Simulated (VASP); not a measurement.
Computed with LDA (Ceperley-Alder, Perdew-Zunger), VASP's LDA PAW potentials (set 64) (plane waves; VASP).

Gaps are without spin-orbit coupling. The MgS2 cell was relaxed within its symmetry and is elastically unstable at this level; the CaH2O2 cell is not the usual portlandite structure.

Q: Order these relaxed crystals by band gap, smallest first: BN, F-43m (216); MgS2, C2/m (12); CaH2O2, C2 (5); BaTiO3, R3m (160).

A: MgS2, C2/m (12) (0.89 eV), BaTiO3, R3m (160) (2.07 eV), BN, F-43m (216) (4.37 eV), CaH2O2, C2 (5) (4.86 eV)
